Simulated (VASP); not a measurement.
Level of theory: PBEsol GGA, VASP's PBE PAW potentials (set 64) (plane waves; VASP).

VASP input:

KPOINTS:
```
k-points along high-symmetry lines
10
Line-mode
Reciprocal
  0.000000   0.000000   0.000000 ! GAMMA
  0.500000   0.000000   0.000000 ! M

  0.500000   0.000000   0.000000 ! M
  0.333333   0.333333   0.000000 ! K

  0.333333   0.333333   0.000000 ! K
  0.000000   0.000000   0.000000 ! GAMMA

  0.000000   0.000000   0.000000 ! GAMMA
  0.000000   0.000000   0.500000 ! A

  0.000000   0.000000   0.500000 ! A
  0.500000   0.000000   0.500000 ! L

  0.500000   0.000000   0.500000 ! L
  0.333333   0.333333   0.500000 ! H

  0.333333   0.333333   0.500000 ! H
  0.000000   0.000000   0.500000 ! A

  0.500000   0.000000   0.500000 ! L
  0.500000   0.000000   0.000000 ! M

  0.333333   0.333333   0.500000 ! H
  0.333333   0.333333   0.000000 ! K
```

**INCAR**
```
SYSTEM  =  GaIn3N4
PREC  =  Accurate; ENCUT  =  520; LREAL  =  .FALSE.
LASPH  =  .TRUE.; ICHARG  =  11
EDIFF  =  1E-7; NELM  =  100; ALGO  =  Normal
LMAXMIX  =  4
ISMEAR  =  0; SIGMA  =  0.05
GGA  =  PS
LWAVE  =  .FALSE.; LCHARG  =  .FALSE.; LORBIT  =  11
```

**POSCAR**
```
GaIn3N4
3.4483110
  0.5000000302  -0.8660253254   0.0000000000
  0.5000000302   0.8660253254   0.0000000000
  0.0000000000   0.0000000000   3.2579989125
In N Ga
3 4 1
direct
  0.6666670000   0.3333330000   0.2593993404
  0.3333330000   0.6666670000   0.9999540768
  0.6666670000   0.3333330000   0.7407389339
  0.6666670000   0.3333330000   0.4532450474
  0.3333330000   0.6666670000   0.1915397951
  0.6666670000   0.3333330000   0.9323286024
  0.3333330000   0.6666670000   0.6741987679
  0.3333330000   0.6666670000   0.5025954359
```

POTCAR, in this order: In_d N Ga_d (PBE.64 set). Program: vasp_std. Read from the step before: CHGCAR.

Output of the run:

OSZICAR:
```
       N       E                     dE             d eps       ncg     rms          rms(c)
DAV:   1     0.825657678645E+03    0.82566E+03   -0.34375E+04  7843   0.257E+03
DAV:   2     0.109891604277E+03   -0.71577E+03   -0.69963E+03  7812   0.636E+02
DAV:   3    -0.335203131758E+02   -0.14341E+03   -0.13860E+03  9091   0.247E+02
DAV:   4    -0.454084695342E+02   -0.11888E+02   -0.11758E+02  9876   0.690E+01
DAV:   5    -0.457535864201E+02   -0.34512E+00   -0.34387E+00 10664   0.129E+01
DAV:   6    -0.457677864909E+02   -0.14200E-01   -0.14190E-01 12011   0.228E+00
DAV:   7    -0.457681694078E+02   -0.38292E-03   -0.38278E-03 11554   0.375E-01
DAV:   8    -0.457681872934E+02   -0.17886E-04   -0.17884E-04 12376   0.755E-02
DAV:   9    -0.457681879214E+02   -0.62799E-06   -0.62801E-06 11756   0.142E-02
DAV:  10    -0.457681879520E+02   -0.30618E-07   -0.30081E-07  8032   0.299E-03
   1 F= -.45768188E+02 E0= -.45766275E+02  d E =-.382644E-02
```

File OUTCAR:
```
 val. band max:        6.2437981108   @ k =   0.0000   0.0000   0.0000

 cond. band min:       6.3027282570   @ k =   0.0000   0.0000   0.0556



 k-point     1 :       0.0000    0.0000    0.0000
  band No.  band energies     occupation
      1      -8.8434      2.00000
      2      -8.6451      2.00000
      3      -8.5881      2.00000
      4      -8.5274      2.00000
      5      -7.4398      2.00000
      6      -7.4398      2.00000
      7      -7.3116      2.00000
      8      -7.3116      2.00000
      9      -7.2745      2.00000
     10      -7.1179      2.00000
     11      -7.1179      2.00000
     12      -7.0671      2.00000
     13      -7.0671      2.00000
     14      -7.0177      2.00000
     15      -7.0177      2.00000
     16      -6.7609      2.00000
     17      -6.7609      2.00000
     18      -6.6955      2.00000
     19      -6.6954      2.00000
     20      -6.6340      2.00000
     21      -6.6340      2.00000
     22      -6.6285      2.00000
     23      -6.4926      2.00000
     24      -5.1758      2.00000
     25      -0.0351      2.00000
     26       2.4193      2.00000
     27       2.7108      2.00000
     28       5.0030      2.00000
     29       5.0030      2.00000
     30       5.6847      2.00000
     31       5.6848      2.00000
     32       5.8426      2.00000
     33       5.8426      2.00000
     34       6.0322      2.00000
     35       6.1876      1.97703
     36       6.2438      1.50709
     37       6.2438      1.50687
     38       8.5330      0.00000
     39       8.8854      0.00000
     40       9.2938      0.00000
     41      12.8596      0.00000
     42      13.0258      0.00000
     43      14.2223      0.00000

 k-point     2 :       0.0556    0.0000    0.0000
  band No.  band energies     occupation
      1      -8.8354      2.00000
      2      -8.6436      2.00000
      3      -8.5859      2.00000
      4      -8.5236      2.00000
      5      -7.4365      2.00000
      6      -7.4336      2.00000
...
```

The density is held fixed in this step, so its total energy and stress have no physical meaning. Unless said otherwise, spin-orbit coupling is left out, though it shifts the bands of the heavy elements here.

The structure was generated: GaIn3N4 was put into an ordered model structure (P3m1), which need not be its known phase. It was relaxed first.

The band-edge lines in OUTCAR don't show a true gap: the 72 electrons would fill 36 bands, but bands 36 and 37 meet at Γ and are both partly filled, so the gap is zero at this level. Semilocal functionals such as PBEsol underestimate gaps and can close those of indium-rich nitrides, so this doesn't show that the real alloy is a metal.
